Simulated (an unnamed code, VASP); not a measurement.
**Cross-check of ZrSnSeS3 (1T-SnS2 under 1T-ZrSSe, AA') between VASP and the unnamed code**

One calculation is typed for both programs; each brings its own data sets. How far apart do they land? The cell is taken from a series of runs on this material, whose earlier steps may have relaxed, scaled, displaced or heated it; both programs get it as it stands.

Program: the unnamed code. Level of theory: plane waves, with VASP 6.6.1 beside it; PBE with D3(BJ). Results are calculated unless marked as measured.

**1. Set-up**

The cell holds 6 atoms: 3 S, 1 Sn, 1 Se and 1 Zr. Cell: a = 3.682 Å, b = 3.682 Å, c = 26.982 Å, α = 90.0°, β = 90.0°, γ = 120.0°. Vacuum lies along c.

As a file:

```cif
data_structure
_symmetry_space_group_name_H-M 'P 1'
_symmetry_Int_Tables_number 1
_cell_length_a 3.6817
_cell_length_b 3.6817
_cell_length_c 26.9820
_cell_angle_alpha 90.000
_cell_angle_beta 90.000
_cell_angle_gamma 120.000
_cell_volume 316.74
loop_
_atom_site_label
_atom_site_type_symbol
_atom_site_fract_x
_atom_site_fract_y
_atom_site_fract_z
_atom_site_occupancy
S1 S 0.66667 0.33333 0.33356 1
S2 S 0.33333 0.66667 0.44302 1
S3 S 0.00000 0.00000 0.66644 1
Sn4 Sn 0.00000 0.00000 0.38831 1
Se5 Se 0.66667 0.33333 0.55291 1
Zr6 Zr 0.33333 0.66667 0.61418 1
```

**2. VASP: single point, PBE with D3(BJ)**

With cell and atoms fixed, the geometry can't cause a difference; cores, projectors, grids and the points listed under the comparison can.

Lines of VASP's logs that name or quote its potential files are left out.

INCAR

```
SYSTEM = ZrSnSeS3
PREC = Accurate
ENCUT = 400
EDIFF = 1E-06
NELM = 120
ISMEAR = -1
SIGMA = 0.02585
LREAL = .FALSE.
ALGO = Normal
GGA = PE
IVDW = 12
NBANDS = 31
LASPH = .TRUE.
LORBIT = 11
LWAVE = .FALSE.
LCHARG = .FALSE.
ISIF = 2
LDIPOL = .TRUE.
IDIPOL = 3
DIPOL = 0.5 0.5 0.5
LVHAR = .TRUE.
GGA_COMPAT = .FALSE.
EFERMI = MIDGAP
NELMDL = -8
KPAR = 2
```

POSCAR

```
ZrSnSeS3
1.0
    3.6817277376      0.0000000000      0.0000000000
   -1.8408638688      3.1884697506      0.0000000000
    0.0000000000      0.0000000000     26.9820389743
S Sn Se Zr
3 1 1 1
Direct
    0.6666666667      0.3333333333      0.3335552220
    0.3333333333      0.6666666667      0.4430227298
    0.0000000000      0.0000000000      0.6664447780
    0.0000000000      0.0000000000      0.3883095348
    0.6666666667      0.3333333333      0.5529084662
    0.3333333333      0.6666666667      0.6141826874
```

KPOINTS

```
Automatic mesh
0
Gamma
18 18 1
0 0 0
```

Potentials, in the order of the species: S, Sn_d, Se and Zr_sv (PBE family, release 64).

Launch:

```bash
> mpirun -np 2 vasp_std
```

Numbers of over 12 decimals in the logs are rounded to 6 here.

The log of the run:

```text
[banner, memory and clock lines left out]
running    2 mpi-ranks, on    1 nodes
 distrk:  each k-point on    1 cores,    2 groups
 distr:  one band on    1 cores,    1 groups

 POSCAR found type information on POSCAR S SnSeZr
 POSCAR found :  4 types and       6 ions
 LDA part: xc-table for (Slater+PW92), standard interpolation
 POSCAR, INCAR and KPOINTS ok, starting setup
 FFT: planning ... GRIDC
 FFT: planning ... GRID_SOFT
 FFT: planning ... GRID
 WAVECAR not read
 entering main loop
       N       E                     dE             d eps       ncg     rms          rms(c)
DAV:   1     0.437319342278E+03    0.43732E+03   -0.19591E+04  2558   0.118E+03
DAV:   2     0.160504755483E+02   -0.42127E+03   -0.41134E+03  2946   0.314E+02
DAV:   3    -0.329340789364E+02   -0.48985E+02   -0.48422E+02  3355   0.121E+02
DAV:   4    -0.357727608793E+02   -0.28387E+01   -0.28282E+01  3903   0.266E+01
DAV:   5    -0.359859484634E+02   -0.21319E+00   -0.21316E+00  3585   0.381E+00
DAV:   6    -0.359884293165E+02   -0.24809E-02   -0.24807E-02  3399   0.646E-01
DAV:   7    -0.359885314908E+02   -0.10217E-03   -0.10217E-03  3496   0.120E-01
DAV:   8    -0.359885362077E+02   -0.47169E-05   -0.47169E-05  3863   0.225E-02    0.171E+01
DAV:   9    -0.337368219055E+02    0.22517E+01   -0.66628E+00  2588   0.149E+01    0.906E+00
DAV:  10    -0.336597493825E+02    0.77073E-01   -0.10933E+00  3437   0.507E+00    0.342E+00
DAV:  11    -0.336670206886E+02   -0.72713E-02   -0.15189E-01  2918   0.213E+00    0.111E+00
DAV:  12    -0.336655962053E+02    0.14245E-02   -0.20145E-02  2821   0.881E-01    0.442E-01
DAV:  13    -0.336652524221E+02    0.34378E-03   -0.42177E-03  3652   0.347E-01    0.202E-01
DAV:  14    -0.336651248545E+02    0.12757E-03   -0.72503E-04  2830   0.145E-01    0.743E-02
[...]
DAV:  21    -0.336653047202E+02   -0.19353E-04   -0.15316E-06  2247   0.481E-03    0.285E-03
DAV:  22    -0.336653282345E+02   -0.23514E-04   -0.83455E-07  1949   0.335E-03    0.152E-03
DAV:  23    -0.336653385365E+02   -0.10302E-04   -0.88662E-07  2054   0.263E-03    0.146E-03
DAV:  24    -0.336653461730E+02   -0.76365E-05   -0.27187E-07  1865   0.179E-03    0.994E-04
DAV:  25    -0.336653522713E+02   -0.60983E-05   -0.21557E-07  1851   0.163E-03    0.545E-04
DAV:  26    -0.336653554942E+02   -0.32229E-05   -0.14430E-07  1850   0.146E-03    0.327E-04
DAV:  27    -0.336653569084E+02   -0.14142E-05   -0.72289E-08  1798   0.862E-04    0.219E-04
DAV:  28    -0.336653572914E+02   -0.38298E-06   -0.17671E-08  1693   0.553E-04
   1 F= -.35438801E+02 E0= -.35438801E+02  d E =-.682986E-06
```

OUTCAR, selected parts (step 2):

```text
ion  position               nearest neighbor table
   1  0.667  0.333  0.334-   4 2.59   4 2.59   4 2.59
   2  0.333  0.667  0.443-   4 2.59   4 2.59   4 2.59
   3  0.000  0.000  0.666-   6 2.55   6 2.55   6 2.55
   4  0.000  0.000  0.388-   2 2.59   2 2.59   2 2.59   1 2.59   1 2.59   1 2.59
   5  0.667  0.333  0.553-   6 2.69   6 2.69   6 2.69
   6  0.333  0.667  0.614-   3 2.55   3 2.55   3 2.55   5 2.69   5 2.69   5 2.69

  LATTYP: Found a hexagonal cell.
 ALAT       =     3.6817277376
 C/A-ratio  =     7.3286350587

 Subroutine GETGRP returns: Found  6 space group operations
 (whereof  6 operations were pure point group operations)

The static configuration has the point symmetry C_3v.

 Found     37 irreducible k-points:

   k-points           NKPTS =     37   k-points in BZ     NKDIM =     37   number of bands    NBANDS=     31

   dimension x,y,z NGX =    24 NGY =   24 NGZ =  180
   dimension x,y,z NGXF=    48 NGYF=   48 NGZF=  360

   ENCUT  =  400.0 eV  29.40 Ry    5.42 a.u.   6.00  6.00 44.00*2*pi/ulx,y,z

   NELECT =      50.0000    total number of electrons

 k-points in reciprocal lattice and weights: Automatic mesh
   0.00000000  0.00000000  0.00000000       0.003
   0.05555556  0.00000000  0.00000000       0.019
   0.11111111  0.00000000  0.00000000       0.019
   0.16666667  0.00000000  0.00000000       0.019
   0.22222222  0.00000000  0.00000000       0.019
   0.27777778  0.00000000  0.00000000       0.019
   0.33333333  0.00000000  0.00000000       0.019
   0.38888889  0.00000000  0.00000000       0.019
   0.44444444  0.00000000  0.00000000       0.019
[...]
0.33333333  0.27777778  0.00000000       0.037
   0.33333333  0.33333333  0.00000000       0.006

 dipolmoment           0.000000      0.000000     -0.008996 electrons x Angstroem

 average (electrostatic) potential at core
       1 -92.1906       2 -92.2249       3 -91.9806       4-108.2726       5 -58.4248
       6 -85.2537

 E-fermi :  -0.7989

 k-point     1 :       0.0000    0.0000    0.0000
  band No.  band energies     occupation
    ...
     21      -2.0637      2.00000
     22      -2.0637      2.00000
     23      -1.8972      2.00000
     24      -1.0385      1.99981
     25      -1.0385      1.99981
     26       0.2161      0.00000
     27       0.2161      0.00000
     28       0.5127      0.00000
     29       1.0222      0.00000
     30       1.8805      0.00000
    ...

 k-point     2 :       0.0556    0.0000    0.0000
  band No.  band energies     occupation
    ...
     21      -2.2018      2.00000
     22      -2.0214      2.00000
     23      -1.8172      2.00000
     24      -1.3129      2.00000
     25      -1.1596      2.00000
     26       0.2692      0.00000
     27       0.3546      0.00000
     28       0.6383      0.00000
     29       1.0964      0.00000
     30       2.0748      0.00000
    ...

 k-point     3 :       0.1111    0.0000    0.0000
  band No.  band energies     occupation
    ...
     21      -2.5686      2.00000
     22      -1.9773      2.00000
     23      -1.9109      2.00000
     24      -1.6787      2.00000
     25      -1.4112      2.00000
     26       0.2722      0.00000
     27       0.6551      0.00000
     28       0.8688      0.00000
     29       1.2645      0.00000
     30       2.4813      0.00000
    ...

 Edisp (eV)   -1.77344

  Total      -0.09430    -0.09430    -0.04230     0.00000     0.00000     0.00000
  in kB      -0.47698    -0.47698    -0.21397     0.00000     0.00000     0.00000
  external pressure =       -0.39 kB  Pullay stress =        0.00 kB

  energy-cutoff  :      400.00
  volume of cell :      316.74
      direct lattice vectors                 reciprocal lattice vectors
     3.681727738  0.000000000  0.000000000     0.271611610  0.156815036  0.000000000
    -1.840863869  3.188469751  0.000000000     0.000000000  0.313630073  0.000000000
     0.000000000  0.000000000 26.982038974     0.000000000  0.000000000  0.037061691

 POSITION                                       TOTAL-FORCE (eV/Angst)
 -----------------------------------------------------------------------------------
      1.84086      1.06282      9.00000        -0.000000      0.000000      0.003684
     -0.00000      2.12565     11.95366        -0.000000     -0.000000     -0.004034
      0.00000      0.00000     17.98204        -0.000000      0.000000      0.011935
      0.00000      0.00000     10.47738        -0.000000      0.000000     -0.000461
      1.84086      1.06282     14.91860        -0.000000      0.000000     -0.017743
     -0.00000      2.12565     16.57190         0.000000      0.000000      0.006618
 -----------------------------------------------------------------------------------
    total drift:                                0.000000     -0.000001     -0.000824

  FREE ENERGIE OF THE ION-ELECTRON SYSTEM (eV)
  ---------------------------------------------------
  free  energy   TOTEN  =       -35.4388014330 eV

  energy  without entropy=      -35.4388007500  energy(sigma->0) =      -35.43880109

 vacuum level on the upper side and lower side of the slab         4.710         4.849

 total charge
# of ion       s       p       d       tot
------------------------------------------
    1        1.364   2.331   0.000   3.695
    2        1.367   2.330   0.000   3.696
    3        1.344   2.420   0.000   3.764
    4        1.021   1.022  10.135  12.178
    5        1.468   2.394   0.030   3.891
    6        2.172   6.018   1.467   9.657
--------------------------------------------------
tot          8.736  16.513  11.632  36.881

[... 3 further parts left out ...]
```

**3. The unnamed code: single point, PBE with D3(BJ)**

The unnamed code runs on its default PAW (the set named soft_2) files.

The same cell, functional, mesh and smearing now go to the unnamed code, which takes its cutoff from its data sets.

input.yaml

```yaml
crystal:
  lattice:
    - [3.6817277376, 0.0, 0.0]
    - [-1.8408638688, 3.1884697506, 0.0]
    - [0.0, 0.0, 26.9820389743]
  atoms:
    - { symbol: S, position: [0.6666666667, 0.3333333333, 0.333555222] }
    - { symbol: Sn, position: [0.0, 0.0, 0.3883095348] }
    - { symbol: S, position: [0.3333333333, 0.6666666667, 0.4430227298] }
    - { symbol: Se, position: [0.6666666667, 0.3333333333, 0.5529084662] }
    - { symbol: Zr, position: [0.3333333333, 0.6666666667, 0.6141826874] }
    - { symbol: S, position: [0.0, 0.0, 0.666444778] }
kpoints:
  mp_grid: { grid: [18, 18, 1] }
  band_path:
    path: [[0, 0, 0], [0.5, 0, 0], [0.33333333, 0.33333333, 0], [0, 0, 0]]
    npoints: 16
hamiltonian:
  xc: pbe
  dispersion: d3bj
scf:
  occupations: { method: fermi_dirac, width: 0.02585 }
  convergence: { dr2_threshold: 1.0e-10 }
efield:
  axis: 3
  dipole_correction: true
  ramp_position: 0.97
  ramp_width: 0.06
  amplitude: 0
output:
  dos: { projected: true, e_range: [-6, 5] }
  write_potential: true
  write_density: true
  volumetric_format: npy
  elf: true
```

Launch:

```bash
> dft run input.yaml --threads 2 --pin off --max-ram 3072MiB --backend cpu --events-out ev --progress --plain --runs-dir out
```

The log of the run:

```text
Engine: dft, x86_64-unknown-linux-gnu
Pseudopotentials: kind: paw
Pseudopotential: S, paw, valence charge 6, recommended cutoff 420 eV (normal), S.paw
Pseudopotential: Sn, paw, valence charge 14, recommended cutoff 420 eV (normal), Sn.paw
Pseudopotential: Se, paw, valence charge 16, recommended cutoff 420 eV (normal), Se.paw
Pseudopotential: Zr, paw, valence charge 12, recommended cutoff 420 eV (normal), Zr.paw
Functional definition: PBE
  parameter kappa = 0.804
  parameter beta = 0.066725
  exchange = pbe_x(kappa = kappa, mu = beta*pi^2/3)
  correlation = pbe_c(beta = beta)
Crystal: 6 atoms, lattice volume = 316.744 Å³
Basis set: ecut = 420 eV, 6211 PW (Γ)
Bands: 36, of which v1, the nominal top of the filled ones, is band 30 counted from 1 (29 counted from 0)
Symmetry: 6 space group operations
Space group: P3m1 (ITA 156), of the structure as read, at distance tolerance 6.8e-5 Å
k-points: 37 of 324 (time reversal used)
Non-local potential: S, projectors of the file, l = 0: 2, l = 1: 2, l = 2: 2
Non-local potential: Sn, projectors of the file, l = 0: 2, l = 1: 2, l = 2: 2, l = 3: 2
Non-local potential: Se, projectors of the file, l = 0: 2, l = 1: 2, l = 2: 3, l = 3: 1
Non-local potential: Zr, projectors of the file, l = 0: 3, l = 1: 2, l = 2: 2, l = 3: 2
PAW form: soft (Blöchl's): semilocal exchange-correlation on the pseudo side does not see the compensation charge
PAW one-centre angular grid: S, 110 points (default); XC on 64 Gauss nodes
PAW one-centre angular grid: Sn, 590 points (default); XC on 64 Gauss nodes
PAW one-centre angular grid: Se, 590 points (default); XC on 64 Gauss nodes
PAW one-centre angular grid: Zr, 590 points (default); XC on 64 Gauss nodes
Initial density: superposition of atomic densities (neutral atoms: chi_scale 0, normalization atom), corrected by the library's trained network
Initial wavefunctions: pseudopotential atomic-orbital guess
Functional: x = pbe(κ = 0.804, μ = 0.219515), c = pbe(β = 0.066725)
SCF iter   1: F=—  HF=-18390.538675 eV  |F-HF|=—  |Δ(HF+E_count)|=         —  Δρ=1.10e-3  dr2=7.09e-3  ethr=1.77e-3  p=0.011 e·Å  D=6.04e-3 V/Å  ΔV_dip=-0.16 eV  dr2_dipole=5.50e-6  V_vac-E_F(+/−)=5.45/5.62 eV  ⟨swp⟩=10.9  Hψ=6487  notcnv=0
efield: sawtooth ramp at fractional position 0.9700 (set: `efield.ramp_position`, or a place that a band, a saddle search or an elastic batch's reference lends), width 0.0600; the density the first Hamiltonian is built on has a dipole p = 0.011 e·Å; the dipole correction subtracts the counter field D = 6.04e-3 V/Å, which shifts the + side's vacuum level by -0.16 eV against the − side's; the planar-averaged density in the ramp window peaks in size at 1.2e-5 e/Å³
preconditioner: auto → Resta (q_TF=auto, 2.068 Å⁻¹)  ε∞=3.1  [insulator: Δε(μ)=0.534 eV  Ē_g=8.050 eV  σ=0.026 eV  W_gap=1.00  n_scr=46 (ndim 8)  ℏωp=11.8 eV  f_vac=0.550  D(μ)=0.00/eV (n_scr^D=0)  ε∞_Penn≈3.1  vacuum switching on, ρ_ref=4.7e-3 e/Å³]
SCF iter   2: F=—  HF=-18390.544050 eV  |F-HF|=—  |Δ(HF+E_count)|=   5.38e-3  Δρ=5.71e-4  dr2=1.89e-3  ethr=1.18e-5  p=0.012 e·Å  D=6.99e-3 V/Å  ΔV_dip=-0.19 eV  dr2_dipole=3.34e-4  V_vac-E_F(+/−)=5.46/5.65 eV  ⟨swp⟩=2.9  Hψ=3071  notcnv=0  defer=56
SCF iter   3: F=—  HF=-18390.544466 eV  |F-HF|=—  |Δ(HF+E_count)|=   4.16e-4  Δρ=3.21e-4  dr2=1.06e-3  ethr=3.14e-6  p=0.006 e·Å  D=3.67e-3 V/Å  ΔV_dip=-0.10 eV  dr2_dipole=2.21e-4  V_vac-E_F(+/−)=5.51/5.61 eV  ⟨swp⟩=2.0  Hψ=1742  notcnv=0  defer=56
SCF iter   4: F=—  HF=-18390.544679 eV  |F-HF|=—  |Δ(HF+E_count)|=   2.13e-4  Δρ=1.23e-4  dr2=1.29e-4  ethr=1.77e-6  p=0.009 e·Å  D=5.31e-3 V/Å  ΔV_dip=-0.14 eV  dr2_dipole=2.35e-5  V_vac-E_F(+/−)=5.50/5.64 eV  ⟨swp⟩=2.0  Hψ=1631  notcnv=0  defer=56
SCF iter   5: F=—  HF=-18390.544704 eV  |F-HF|=—  |Δ(HF+E_count)|=   2.42e-5  Δρ=4.94e-5  dr2=1.39e-5  ethr=2.14e-7  p=0.008 e·Å  D=4.84e-3 V/Å  ΔV_dip=-0.13 eV  dr2_dipole=1.57e-7  V_vac-E_F(+/−)=5.51/5.64 eV  ⟨swp⟩=2.0  Hψ=1752  notcnv=0  defer=56
SCF iter   6: F=—  HF=-18390.544707 eV  |F-HF|=—  |Δ(HF+E_count)|=   3.58e-6  Δρ=2.91e-5  dr2=1.14e-5  ethr=2.32e-8  p=0.009 e·Å  D=4.87e-3 V/Å  ΔV_dip=-0.13 eV  dr2_dipole=6.16e-8  V_vac-E_F(+/−)=5.52/5.65 eV  ⟨swp⟩=2.1  Hψ=1892  notcnv=0  defer=56
SCF iter   7: F=—  HF=-18390.544710 eV  |F-HF|=—  |Δ(HF+E_count)|=   2.54e-6  Δρ=1.05e-5  dr2=6.64e-7  ethr=1.90e-8  p=0.009 e·Å  D=4.92e-3 V/Å  ΔV_dip=-0.13 eV  dr2_dipole=1.98e-8  V_vac-E_F(+/−)=5.52/5.65 eV  ⟨swp⟩=2.0  Hψ=1639  notcnv=0  defer=56
SCF iter   8: F=—  HF=-18390.544823 eV  |F-HF|=—  |Δ(HF+E_count)|=   1.14e-4  Δρ=5.88e-6  dr2=4.62e-7  ethr=1.11e-9  p=0.009 e·Å  D=4.90e-3 V/Å  ΔV_dip=-0.13 eV  dr2_dipole=3.85e-8  V_vac-E_F(+/−)=5.52/5.65 eV  ⟨swp⟩=2.3  Hψ=1901  notcnv=0  defer=56
SCF iter   9: F=—  HF=-18390.544823 eV  |F-HF|=—  |Δ(HF+E_count)|=   1.88e-8  Δρ=1.47e-6  dr2=1.18e-8  ethr=7.70e-10  p=0.009 e·Å  D=4.92e-3 V/Å  ΔV_dip=-0.13 eV  dr2_dipole=2.26e-10  V_vac-E_F(+/−)=5.52/5.65 eV  ⟨swp⟩=2.0  Hψ=1622  notcnv=0  defer=56
SCF iter  10: F=—  HF=-18390.544823 eV  |F-HF|=—  |Δ(HF+E_count)|=  2.84e-10  Δρ=6.86e-7  dr2=1.58e-9  ethr=1.97e-11  p=0.009 e·Å  D=4.92e-3 V/Å  ΔV_dip=-0.13 eV  dr2_dipole=1.57e-11  V_vac-E_F(+/−)=5.52/5.65 eV  ⟨swp⟩=2.1  Hψ=1936  notcnv=0  defer=56
SCF iter  11: F=—  HF=-18390.544823 eV  |F-HF|=—  |Δ(HF+E_count)|=   2.05e-9  Δρ=2.14e-7  dr2=3.78e-10  ethr=2.63e-12  p=0.009 e·Å  D=4.93e-3 V/Å  ΔV_dip=-0.13 eV  dr2_dipole=5.97e-11  V_vac-E_F(+/−)=5.52/5.65 eV  ⟨swp⟩=2.0  Hψ=1984  notcnv=0  defer=56
SCF iter  12: F=-18390.544823 eV  HF=-18390.544823 eV  |F-HF|=2.55e-11  |Δ(HF+E_count)|=  5.46e-11  Δρ=5.74e-8  dr2=1.25e-11  ethr=1.00e-12  p=0.009 e·Å  D=4.93e-3 V/Å  ΔV_dip=-0.13 eV  dr2_dipole=4.73e-13  V_vac-E_F(+/−)=5.52/5.65 eV  ⟨swp⟩=9.8  Hψ=3796  notcnv=0
SCF 1 converged in 12 iterations: F = -18390.544823 eV  dr2 = 1.25e-11
  greatest PAW one-centre occupation: 1.000 electrons in one spin orbital (limit 2), on the Se atom at site 3 (counted from 0), in its partial waves of l = 2
NSCF: frozen V_eff on 49 k-points
efield: sawtooth ramp at fractional position 0.9700 (kept from the solve that this one continues, or follows in the run), width 0.0600; the density the first Hamiltonian is built on has a dipole p = 0.009 e·Å; the dipole correction subtracts the counter field D = 4.93e-3 V/Å, which shifts the + side's vacuum level by -0.13 eV against the − side's; the planar-averaged density in the ramp window peaks in size at 5.3e-6 e/Å³
WARN: The output density's exchange-correlation potential varies sharply where the density is thin. Do not read a vacuum level from v_tot or v_xc, or from such a field of the output density. On a cell that repeats whose density bears no net charge and no dipole along the vacuum's axis use v_es (v_loc + v_h of the components); under efield.dipole_correction with no amplitude use v_es + v_field, which holds any externa [...]
SCF converged after 12 iterations
Free energy (F): -18390.544823 eV
Harris-Foulkes:  -18390.544823 eV  (|F-HF|=2.55e-11)
Internal energy: -18390.544822 eV  (E = F + TS)
E sigma→0 (E₀):  -18390.544823 eV
Entropy (-TS):   -0.000001 eV (-0.000 meV/atom)
Fermi energy:    0.395818 eV
Dipole field:    D = 0.004926 V/Å  (p = 0.008623 e·Å, saw-weighted, corrected)
Work function:   Φ+ = 5.5203 eV   Φ− = 5.6533 eV
Levels:          The Fermi level and band energies are counted from a zero that moves with the ramp; work functions are not
--- Per-component energies (eV) ---
  E_band       = -1104.304579
  E_kinetic    = 959.119915
  E_local      = -52105.692691  (includes V_loc(G=0)·N_el)
  E_nonlocal   = -462.714135
  E_hartree    = 25695.602447
  E_xc         = -938.728218
  E_vxc        = -646.515374  (∫ρ·V_xc dr)
  E_paw        = -10807.764044  (= ΣΔE_a)
  E_vpaw       = -239.665672  (= ΣTr[D̂ρ^β])
  E_aug_tail   = -0.000557  (compensation charges beyond the density's cutoff)
  E_efield     = 0.000021  (sawtooth field / dipole correction)
  E_vefield    = -0.041323  (∫n·V_field dr)
  E_ewald      = 19271.406108
  E_disp       = -1.773669  (pairwise vdW)
  E_smearing   = -0.000001  (= −TS)
  E_closure    = -0.000000  (closes the sum)
  Σ components = -18390.544823   (vs F -18390.544823, Δ=0.00e0)
--- Band table (eV; the first three rows and the last of 37) ---
  k-point 0: bands = [... 26 lower, -0.8815, -0.7042, 0.1564, 0.1564, 1.4097, 1.4097, 1.6853, 2.2144, ... 2 higher]
  k-point 1: bands = [... 26 lower, -0.8389, -0.6245, -0.1181, 0.0353, 1.4628, 1.5481, 1.8127, 2.2881, ... 2 higher]
  k-point 2: bands = [... 26 lower, -0.7945, -0.7147, -0.4868, -0.2162, 1.4663, 1.8483, 2.0459, 2.4563, ... 2 higher]
  k-point 36: bands = [... 26 lower, -2.0922, -2.0377, -1.2524, -1.2147, 1.8426, 2.2211, 2.6303, 2.9135, ... 2 higher]
```

Run time: 85 s. Hardware: 2 threads of Intel Xeon at 2.50GHz (Skylake/Cascade Lake), shared host; peak memory 0.85 GiB.

Reading the cycles: dr2 is the Hartree energy of the density residual (eV), the measure of convergence; HF is the Harris–Foulkes estimate of the energy, which meets the free energy F at convergence.

**4. Side by side**

Known differences besides the potentials themselves: the data sets hold 60 valence electrons in the unnamed code (on its default PAW (the set named soft_2) files) and 50 in VASP; the cutoff is 420 eV in the unnamed code and 400 eV in VASP. Total energies have different zeros and are not compared.

Compared:

| quantity | unnamed code | VASP | difference |
| --- | --- | --- | --- |
| gap on the k mesh (eV) | 0.501 | 0.501 | -0.001 |

A gap on the mesh is an upper bound, since the band edges may lie between its points. Where the cell holds vacuum, a pressure given here is an average over it and none of the material.

**5. Outcome**

* difference in gap on the k mesh (single point, PBE with D3(BJ)): -5.5e-4 eV

The difference in gap on the k mesh is -5.5e-4 eV (single point, PBE with D3(BJ)), within the 0.08 eV picked in this series as the mark of a large difference. The data sets hold unlike numbers of valence electrons (60 in the unnamed code and 50 in VASP), so part of the differences may come from the potentials. How closely two codes agree says nothing of how well the functional describes the real material.

[Lines on the potential files, build, host, timing and source positions are cut from VASP's logs without a mark.]

[Logs are printed without paths, hosts, clocks, repeated set-up lines and the standing remarks that a program may print on its own settings, such as how far it seeks lower states.]

[Hosts, paths, dates, database ids (printed as entryN), source tags and the programs' standing remarks are cut or masked in the printed files.]

[VASP runs that did not converge can be left out without a line of their own.]
